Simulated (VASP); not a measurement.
Method: LDA (Ceperley-Alder, Perdew-Zunger), VASP's LDA PAW potentials (set 64) (plane waves; VASP).

Input for VASP

File KPOINTS:
```
Automatic mesh
0
Gamma
5 3 8
0 0 0
```

File POSCAR:
```
Cd2SnO4
9.8500490
  0.5609774278   0.0000000000   0.0000000000
  0.0000000000   0.9999999834   0.0000000000
  0.0000000000   0.0000000000   0.3225481676
Cd Sn O
4 2 8
Direct
  0.0597989734   0.3235829018   0.5000000000
  0.9402010266   0.6764170982   0.5000000000
  0.5597989734   0.1764170982   0.5000000000
  0.4402010266   0.8235829018   0.5000000000
  0.0000000000   0.0000000000   0.0000000000
  0.5000000000   0.5000000000   0.0000000000
  0.1356829294   0.8065577869   1.0000000000
  0.8643170706   0.1934422131   0.0000000000
  0.6356829294   0.6934422131   0.0000000000
  0.3643170706   0.3065577869   0.0000000000
  0.2627961512   0.5391744354   0.5000000000
  0.7372038488   0.4608255646   0.5000000000
  0.7627961512   0.9608255646   0.5000000000
  0.2372038488   0.0391744354   0.5000000000
```

**INCAR**
```
# general
SYSTEM =Cd2SnO4
PREC   =Accurate
ENCUT  =520
LREAL  =Auto
LASPH  =.TRUE.

# electronic loop
EDIFF  =1E-7
NELM   =100
ALGO   =Normal
LMAXMIX=4

# smearing
ISMEAR =-5

# ions
ISIF   =2

# output
LWAVE  =.FALSE.
LCHARG =.TRUE.
LORBIT =11
NEDOS  =601

# other
LEFG   =.TRUE.
```

POTCAR, in this order: Cd Sn_d O (LDA.64 set). Program: vasp_std.

The run wrote:

File OSZICAR:
```
       N       E                     dE             d eps       ncg     rms          rms(c)
DAV:   1     0.173576397546E+04    0.17358E+04   -0.60446E+04  4966   0.224E+03
DAV:   2     0.212006063850E+03   -0.15238E+04   -0.14542E+04  4688   0.698E+02
DAV:   3    -0.708005581221E+02   -0.28281E+03   -0.27503E+03  4806   0.242E+02
DAV:   4    -0.924777561495E+02   -0.21677E+02   -0.21409E+02  5246   0.751E+01
DAV:   5    -0.931594618901E+02   -0.68171E+00   -0.67951E+00  5104   0.140E+01    0.265E+01
DAV:   6    -0.798046446942E+02    0.13355E+02   -0.47943E+01  7408   0.762E+01    0.192E+01
DAV:   7    -0.804450374602E+02   -0.64039E+00   -0.10091E+01  4804   0.150E+01    0.115E+01
DAV:   8    -0.803131876952E+02    0.13185E+00   -0.30281E+00  6354   0.907E+00    0.373E+00
DAV:   9    -0.801084842150E+02    0.20470E+00   -0.56269E-01  6742   0.569E+00    0.913E-01
DAV:  10    -0.801095369203E+02   -0.10527E-02   -0.92170E-02  5224   0.135E+00    0.336E-01
DAV:  11    -0.801088341367E+02    0.70278E-03   -0.72963E-03  6972   0.444E-01    0.169E-01
DAV:  12    -0.801089204838E+02   -0.86347E-04   -0.86430E-04  5858   0.243E-01    0.102E-01
DAV:  13    -0.801087964805E+02    0.12400E-03   -0.38018E-04  6190   0.119E-01    0.240E-02
DAV:  14    -0.801087972088E+02   -0.72835E-06   -0.62075E-05  4960   0.325E-02    0.103E-02
DAV:  15    -0.801087978287E+02   -0.61988E-06   -0.55349E-06  6236   0.132E-02    0.752E-03
DAV:  16    -0.801087970619E+02    0.76680E-06   -0.23112E-06  5314   0.884E-03    0.407E-03
DAV:  17    -0.801087970371E+02    0.24762E-07   -0.27655E-07  3854   0.246E-03
   1 F= -.80108797E+02 E0= -.80108797E+02  d E =0.000000E+00
```

File OUTCAR:
```
------------------------ aborting loop because EDIFF is reached ----------------------------------------
  FORCE on cell =-STRESS in cart. coord.  units (eV):
  Direction    XX          YY          ZZ          XY          YZ          ZX
  --------------------------------------------------------------------------------------
  Total        0.0578944      0.0134354      0.0281630      0.0000000      0.0000000      0.0000000
  in kB        0.5364037      0.1244817      0.2609361      0.0000000      0.0000000      0.0000000
  external PRESSURE =       0.3072738 kB  Pullay stress =       0.0000000 kB
  volume of cell :      172.92
      direct lattice vectors                 reciprocal lattice vectors
     5.525655152  0.000000000  0.000000000     0.180974015  0.000000000  0.000000000
     0.000000000  9.850048836  0.000000000     0.000000000  0.101522339  0.000000000
     0.000000000  0.000000000  3.177115256     0.000000000  0.000000000  0.314750936
  FREE ENERGIE OF THE ION-ELECTRON SYSTEM (eV)
  ---------------------------------------------------
  free  energy   TOTEN  =       -80.1087970371 eV

  energy  without entropy=      -80.1087970371  energy(sigma->0) =      -80.10879704

 total charge

# of ion       s       p       d       tot
------------------------------------------
    1        0.335   0.281   9.645  10.261
    2        0.335   0.281   9.645  10.261
    3        0.335   0.281   9.645  10.261
    4        0.335   0.281   9.645  10.261
    5        0.929   1.127  10.365  12.421
    6        0.929   1.127  10.365  12.421
    7        1.559   3.404   0.000   4.963
    8        1.559   3.404   0.000   4.963
    9        1.559   3.404   0.000   4.963
   10        1.559   3.404   0.000   4.963
   11        1.556   3.426   0.000   4.983
   12        1.556   3.426   0.000   4.983
   13        1.556   3.426   0.000   4.983
   14        1.556   3.426   0.000   4.983
--------------------------------------------------
tot         15.658  30.701  59.308 105.668

 Electric field gradients after diagonalization (V/A^2)
 (convention: |V_zz| > |V_xx| > |V_yy|)
----------------------------------------------------------------------
 ion       V_xx      V_yy      V_zz     asymmetry (V_yy - V_xx)/ V_zz
----------------------------------------------------------------------
   1      38.282    15.176   -53.457       0.432
   2      38.282    15.176   -53.457       0.432
   3      38.282    15.176   -53.457       0.432
   4      38.282    15.176   -53.457       0.432
   5     -78.245   -13.155    91.400       0.712
   6     -78.245   -13.155    91.400       0.712
   7     -15.320   -10.904    26.224       0.168
   8     -15.320   -10.904    26.224       0.168
   9     -15.320   -10.904    26.224       0.168
  10     -15.320   -10.904    26.224       0.168
  11      32.891    17.056   -49.947       0.317
  12      32.891    17.056   -49.947       0.317
  13      32.891    17.056   -49.947       0.317
  14      32.891    17.056   -49.947       0.317
```
(Selected blocks of OUTCAR.)

The structure comes from a computed database's Cd2SnO4 entry (Pbam); how it stands against other phases isn't given here. It was relaxed first.
